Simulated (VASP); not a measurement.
# Li5Os (P6/mmm) in VASP: density of states with PBE

Aim: the density of states of Li5Os with PBE.

Everything below comes from runs of VASP 6.6.1. Logs are shortened: lines on timing, memory, paths and dates and some standing lists are left out, and cuts for length are marked.

## (1) Starting point

It takes space group P6/mmm (No. 191, hexagonal). The conventional cell has a = 4.730 Å, b = 4.730 Å, c = 4.253 Å, α = 90.00°, β = 90.00°, γ = 120.00°. Li (site symmetry mmm) is surrounded by 8 Li at 2.36 to 2.53 Å. Around Li (site symmetry -6m2) lie 9 Li at 2.53 to 2.73 Å and 3 Os at 2.73 Å. Around Os (site symmetry 6/mmm) lie 6 Li at 2.73 Å.

The cell was built by a generator and needn't be a form met in nature.

## (2) Density of states, PBE

POSCAR reads:

```
Li5Os
1.0
    4.7298396519      0.0000000000      0.0000000000
   -2.3649198259      4.0961612944      0.0000000000
    0.0000000000      0.0000000000      4.2527562391
Li Os
5 1
Direct
    0.0000000000      0.5000000000      0.5000000000
    0.3333333333      0.6666666667      0.0000000000
    0.6666666667      0.3333333333      0.0000000000
    0.5000000000      0.0000000000      0.5000000000
    0.5000000000      0.5000000000      0.5000000000
    0.0000000000      0.0000000000      0.0000000000
```

INCAR.step1 reads:

```
SYSTEM = Li5Os
PREC = Accurate
ENCUT = 520
EDIFF = 1E-6
ISMEAR = 0
SIGMA = 0.1
LREAL = .FALSE.
LASPH = .TRUE.
NELM = 80
ALGO = Normal
ISIF = 2
LWAVE = .FALSE.
LCHARG = .TRUE.
LMAXMIX = 4
GGA = PE
NBANDS = 20
```

KPOINTS.step1 reads:

```
regular mesh
0
G
  9 9 10
  0 0 0
```

INCAR.step2 reads:

```
SYSTEM = Li5Os
PREC = Accurate
ENCUT = 520
EDIFF = 1E-6
ISMEAR = -5
SIGMA = 0.1
LREAL = .FALSE.
LASPH = .TRUE.
NELM = 80
ALGO = Normal
ISIF = 2
LWAVE = .FALSE.
LCHARG = .FALSE.
LMAXMIX = 4
GGA = PE
LORBIT = 11
NEDOS = 1001
ICHARG = 11
```

KPOINTS.step2 reads:

```
regular mesh
0
G
  14 14 15
  0 0 0
```

Potentials or basis: VASP PAW PBE potentials, release 64 (Li_sv, Os).

Launch:

```sh
$ cat potpaw_PBE.64/Li_sv/POTCAR potpaw_PBE.64/Os/POTCAR > POTCAR
$ cp INCAR.step1 INCAR
$ cp KPOINTS.step1 KPOINTS
$ mpirun -np 1 vasp_std > vasp.out
$ cp INCAR.step2 INCAR
$ cp KPOINTS.step2 KPOINTS
$ mpirun -np 1 vasp_std > vasp.out
```

OUTCAR:

```text
SYSTEM = Li5Os
   PREC = Accurate
   ENCUT = 520
   EDIFF = 1E-6
   ISMEAR = -5
   LREAL = .FALSE.
   LASPH = .TRUE.
   NELM = 80
   ISIF = 2
   GGA = PE
   LORBIT = 11
   ICHARG = 11

 ion  position               nearest neighbor table
   1  0.000  0.500  0.500-   5 2.36   5 2.36   4 2.36   4 2.36   2 2.53   3 2.53   2 2.53   3 2.53

   2  0.333  0.667  0.000-   4 2.53   4 2.53   1 2.53   1 2.53   5 2.53   5 2.53   6 2.73   6 2.73
                             6 2.73
   3  0.667  0.333  0.000-   4 2.53   4 2.53   1 2.53   1 2.53   5 2.53   5 2.53   6 2.73   6 2.73
                             6 2.73
   4  0.500  0.000  0.500-   5 2.36   5 2.36   1 2.36   1 2.36   2 2.53   3 2.53   3 2.53   2 2.53

   5  0.500  0.500  0.500-   4 2.36   4 2.36   1 2.36   1 2.36   2 2.53   3 2.53   3 2.53   2 2.53

   6  0.000  0.000  0.000-   2 2.73   3 2.73   2 2.73   3 2.73   3 2.73   2 2.73

  LATTYP: Found a hexagonal cell.
 ALAT       =     4.7298396519
 C/A-ratio  =     0.8991332798

  Lattice vectors:

 A1 = (   4.7298396519,   0.0000000000,   0.0000000000)
 A2 = (  -2.3649198259,   4.0961612944,   0.0000000000)
 A3 = (   0.0000000000,   0.0000000000,   4.2527562391)

Analysis of symmetry for initial positions (statically):
=====================================================================
 Subroutine PRICEL returns:
 Original cell was already a primitive cell.

 Routine SETGRP: Setting up the symmetry group for a
 hexagonal supercell.

 Subroutine GETGRP returns: Found 24 space group operations
 (whereof 24 operations were pure point group operations)
 out of a pool of 24 trial point group operations.

The static configuration has the point symmetry D_6h.

Analysis of symmetry for dynamics (positions and initial velocities):
=====================================================================
 Subroutine PRICEL returns:
 Original cell was already a primitive cell.

 Routine SETGRP: Setting up the symmetry group for a
 hexagonal supercell.

 Subroutine GETGRP returns: Found 24 space group operations
 (whereof 24 operations were pure point group operations)
 out of a pool of 24 trial point group operations.

The dynamic configuration has the point symmetry D_6h.

 Subroutine INISYM returns: Found 24 space group operations
 (whereof 24 operations are pure point group operations),
 and found     1 'primitive' translations

----------------------------------------------------------------------------------------

                                     Primitive cell

  volume of cell :      82.3937

  direct lattice vectors                    reciprocal lattice vectors
     4.729839652  0.000000000  0.000000000     0.211423658  0.122065506  0.000000000
    -2.364919826  4.096161294  0.000000000     0.000000000  0.244131011  0.000000000
     0.000000000  0.000000000  4.252756239     0.000000000  0.000000000  0.235141622

  length of vectors
     4.729839652  4.729839652  4.252756239     0.244131011  0.244131011  0.235141622

  position of ions in fractional coordinates (direct lattice)
     0.000000000  0.500000000  0.500000000
     0.333333333  0.666666667  0.000000000
     0.666666667  0.333333333  0.000000000
     0.500000000  0.000000000  0.500000000
     0.500000000  0.500000000  0.500000000
     0.000000000  0.000000000  0.000000000

  ion indices of the primitive-cell ions
   primitive index   ion index
                 1           1
                 2           2
                 3           3
                 4           4
                 5           5
                 6           6

----------------------------------------------------------------------------------------

 KPOINTS: regular mesh

Automatic generation of k-mesh.
 Grid dimensions read from file:
 generate k-points for:   14   14   15

 Generating k-lattice:

  Cartesian coordinates                     Fractional coordinates (reciprocal lattice)
     0.015101690  0.008718965  0.000000000     0.071428571  0.000000000  0.000000000
     0.000000000  0.017437929  0.000000000     0.000000000  0.071428571  0.000000000
     0.000000000  0.000000000  0.015676108     0.000000000  0.000000000  0.066666667

  Length of vectors
     0.017437929  0.017437929  0.015676108

  Shift w.r.t. Gamma in fractional coordinates (k-lattice)
     0.000000000  0.000000000  0.000000000

 TETIRR: Found   2947 inequivalent tetrahedra from    17640

 Subroutine IBZKPT returns following result:
 ===========================================

 Found    192 irreducible k-points:

 Following reciprocal coordinates:
            Coordinates               Weight
  0.000000  0.000000  0.000000      1.000000
  0.071429 -0.000000  0.000000      6.000000
  0.142857 -0.000000  0.000000      6.000000
  0.214286 -0.000000  0.000000      6.000000
  0.285714  0.000000  0.000000      6.000000
  0.357143 -0.000000  0.000000      6.000000
[... 16 lines left out ...]
  0.285714  0.285714  0.000000      6.000000
  0.357143  0.285714  0.000000      6.000000
 [... further k-points ...]
   k-points           NKPTS =    192   k-points in BZ     NKDIM =    192   number of bands    NBANDS=     15
   number of dos      NEDOS =   1001   number of ions     NIONS =      6
   total plane-waves  NPLWV =  41472
   dimension x,y,z NGX =    36 NGY =   36 NGZ =   32
   dimension x,y,z NGXF=    72 NGYF=   72 NGZF=   64
   ions per type =               5   1
   NGX,Y,Z   is equivalent  to a cutoff of  12.65, 12.65, 12.51 a.u.
   NGXF,Y,Z  is equivalent  to a cutoff of  25.31, 25.31, 25.02 a.u.
 SYSTEM =  Li5Os
   PREC   = accura    normal or accurate (medium, high low for compatibility)
   ISTART =      0    job   : 0-new  1-cont  2-samecut
   ICHARG =     11    charge: 1-file 2-atom 10-const
   ISPIN  =      1    spin polarized calculation?
   LNONCOLLINEAR =      F non collinear calculations
   LSORBIT =      F    spin-orbit coupling
   LASPH  =      T    aspherical Exc in radial PAW
   ENCUT  =  520.0 eV  38.22 Ry    6.18 a.u.   8.79  8.79  7.91*2*pi/ulx,y,z
   NELM   =     80;   NELMIN=  2; NELMDL=  0     # of ELM steps
   EDIFF  = 0.1E-05   stopping-criterion for ELM
   LREAL  =      F    real-space projection
   EDIFFG = 0.1E-04   stopping-criterion for IOM
   NSW    =      0    number of steps for IOM
   IBRION =     -1    ionic relax: 0-MD 1-quasi-New 2-CG
   NFREE  =      0    steps in history (QN), initial steepest desc. (CG)
   ISIF   =      2    stress and relaxation
   ISYM   =      2    0-nonsym 1-usesym 2-fastsym
   POTIM  = 0.5000    time-step for ionic-motion
   TEBEG  =    0.0;   TEEND  =   0.0 temperature during run
   PSTRESS=    0.0 pullay stress
   NELECT =      23.0000    total number of electrons
   NUPDOWN=      -1.0000    fix difference up-down
   EMIN   =  10.00;   EMAX   =-10.00  energy-range for DOS
   EFERMI =   0.00;   METHOD = LEGACY
   ISMEAR =    -5;   SIGMA  =   0.10  broadening in eV -4-tet -1-fermi 0-gaus
   EFERMI_NEDOS =   21; number of points for ismear=-14 and -15
   IALGO  =     38    algorithm
   IMIX   =      4    mixing-type and parameters
     AMIX     =   0.40;   BMIX     =  1.00
     AMIX_MAG =   1.60;   BMIX_MAG =  1.00
  volume/ion in A,a.u.               =      13.73        92.67
  Fermi-wavevector in a.u.,A,eV,Ry     =   1.069924  2.021863 15.575087  1.144737
  Thomas-Fermi vector in A             =   2.205618
   LORBIT       =     11    0 simple, 1 ext, 2 COOP (PROOUT), +10 PAW based schemes
   GGA     = PE    functional components
   LHFCALC =     F    Hartree Fock is set to
   AEXX    =    0.0000 exact exchange contribution
   IVDW    =     0    specifies the selected vdW correction
   LEPSILON=     F    determine dielectric tensor
   LRPA    =     F    only Hartree local field effects (RPA)
 non-spin polarized calculation
 Fermi weights with tetrahedron method with Bloechl corrections
  energy-cutoff  :      520.00
  volume of cell :       82.39
 maximum number of plane-waves:      2236
 NGX is ok and might be reduce to    36

 number of electron      23.0000002 magnetization

 Free energy of the ion-electron system (eV)
  ---------------------------------------------------
  ext. energy  EPLUGINS =         0.00000000
  ---------------------------------------------------
  free energy    TOTEN  =       -17.23504001 eV

  energy without entropy =      -17.23504001  energy(sigma->0) =      -17.23504001

 E-fermi :   2.5055     XC(G=0):  -9.2074

 val. band max:        2.5194506543   @ k =   0.3571   0.2143   0.4000
 cond. band min:       2.4992830342   @ k =   0.2857   0.0000   0.0000
 fundamental gap:     -0.0201676201
 Fermi energy:         2.5055059266

 k-point     1 :       0.0000    0.0000    0.0000
  band No.  band energies     occupation
      1     -43.7879      2.00000
      2     -43.6583      2.00000
      3     -43.6583      2.00000
      4     -42.5129      2.00000
      5     -42.4816      2.00000
      6      -2.2383      2.00000
      7       1.1747      2.00000
      8       1.1747      2.00000
      9       1.4694      2.00000
     10       2.2828      2.00000
     11       2.2828      2.00000
     12       2.8333      0.00000
     13       3.5047      0.00000
     14       4.4336      0.00000
     15       4.4337      0.00000
[... 397 lines left out ...]
 k-point    24 :       0.3571    0.2857    0.0000
  band No.  band energies     occupation
      1     -43.7286      2.00000
      2     -43.7180      2.00000
      3     -43.6585      2.00000
      4     -42.4982      2.00000
      5     -42.4958      2.00000
      6      -0.9678      2.00000
      7       0.5992      2.00000
      8       0.6877      2.00000
      9       1.6254      2.00000
     10       1.6389      2.00000
     11       1.7809      2.00000
     12       2.4027      2.00000
     13       2.6064      0.00000
     14       6.2861      0.00000
     15       6.5417      0.00000

 [... further k-points ...]
[... 5 lines left out ...]
  --------------------------------------------------------------------------------------
  -------------------------------------------------------------------------------------
  Total       -0.1163955     -0.1163955      0.0237935     -0.0000000     -0.0000000      0.0000000
  in kB       -2.2633563     -2.2633563      0.4626735     -0.0000000     -0.0000000      0.0000000
  external PRESSURE =      -1.3546797 kB  Pullay stress =       0.0000000 kB

 VOLUME and BASIS-vectors are now :
 -----------------------------------------------------------------------------
  energy-cutoff  :      520.00
  volume of cell :       82.39
      direct lattice vectors                 reciprocal lattice vectors
     4.729839652  0.000000000  0.000000000     0.211423658  0.122065506  0.000000000
    -2.364919826  4.096161294  0.000000000     0.000000000  0.244131011  0.000000000
     0.000000000  0.000000000  4.252756239     0.000000000  0.000000000  0.235141622

 POSITION                                       TOTAL-FORCE (eV/Angst)
 -----------------------------------------------------------------------------------
     -1.18246      2.04808      2.12638        -0.000000      0.000000     -0.000000
     -0.00000      2.73077      0.00000        -0.000000      0.000000     -0.000000
      2.36492      1.36539      0.00000         0.000000      0.000000      0.000000
      2.36492      0.00000      2.12638        -0.000000      0.000000     -0.000000
      1.18246      2.04808      2.12638        -0.000000      0.000000     -0.000000
      0.00000      0.00000      0.00000        -0.000000      0.000000     -0.000000
 -----------------------------------------------------------------------------------
    total drift:                               -0.000000      0.000000      0.000000

  FREE ENERGIE OF THE ION-ELECTRON SYSTEM (eV)
  ---------------------------------------------------
  free  energy   TOTEN  =       -17.2350400114 eV

  energy  without entropy=      -17.2350400114  energy(sigma->0) =      -17.23504001

 total charge

# of ion       s       p       d       tot
------------------------------------------
    1        2.050   0.070   0.000   2.120
    2        2.056   0.081   0.000   2.138
    3        2.056   0.081   0.000   2.138
    4        2.050   0.070   0.000   2.120
    5        2.050   0.070   0.000   2.120
    6        0.562   0.201   5.949   6.711
--------------------------------------------------
tot         10.826   0.571   5.949  17.346
```

It took 2.6 min on 1 thread of AMD EPYC 9R45 (Zen 5), shared host; peak memory 0.33 GiB.

Results:

```yaml
Valence_electrons_inside_the_program's_atomic_spheres: Li 2.12, 2.14; Os 6.71
```

Levels at points of the mesh, in eV from the Fermi level:
```
           k point  band 7  band 8  band 9  band 10  band 11  band 12  band 13  band 14  band 15
(0.00, 0.00, 0.00)   -1.33   -1.33   -1.04    -0.22    -0.22     0.33     1.00     1.93     1.93
(0.50, 0.00, 0.00)   -1.99   -1.38   -1.08    -0.60    -0.38    -0.35     0.62     2.09     3.04
```

States per cell in windows of 1 eV (zero at the Fermi level; states under -8 eV left out):
```tsv
from (eV)	total	Os6_d	Os6_s	Os6_p	Li4_p	Li1_p	Li5_p
-8.0	0.00	0.00	0.00	0.00	0.00	0.00	0.00
-7.0	0.00	0.00	0.00	0.00	0.00	0.00	0.00
-6.0	0.00	0.00	0.00	0.00	0.00	0.00	0.00
-5.0	0.45	0.00	0.10	0.00	0.00	0.00	0.00
-4.0	1.17	0.02	0.29	0.01	0.01	0.01	0.01
-3.0	0.93	0.18	0.10	0.01	0.00	0.00	0.00
-2.0	5.07	2.37	0.03	0.08	0.03	0.03	0.03
-1.0	5.74	3.58	0.04	0.10	0.03	0.03	0.03
0.0	2.94	1.12	0.07	0.11	0.05	0.05	0.05
1.0	2.59	0.45	0.04	0.17	0.07	0.07	0.07
2.0	1.28	0.20	0.01	0.10	0.04	0.04	0.04
3.0	0.29	0.04	0.00	0.03	0.01	0.01	0.01
4.0	0.02	0.00	0.00	0.00	0.00	0.00	0.00
5.0	0.00	0.00	0.00	0.00	0.00	0.00	0.00
6.0	0.00	0.00	0.00	0.00	0.00	0.00	0.00
```

Caveat: the cutoff is under 1.25 times the usual one of these potentials, so pressure, stress and relaxed cells hold a basis-set (Pulay) error; tetrahedron occupations give inexact forces and stress in metals.
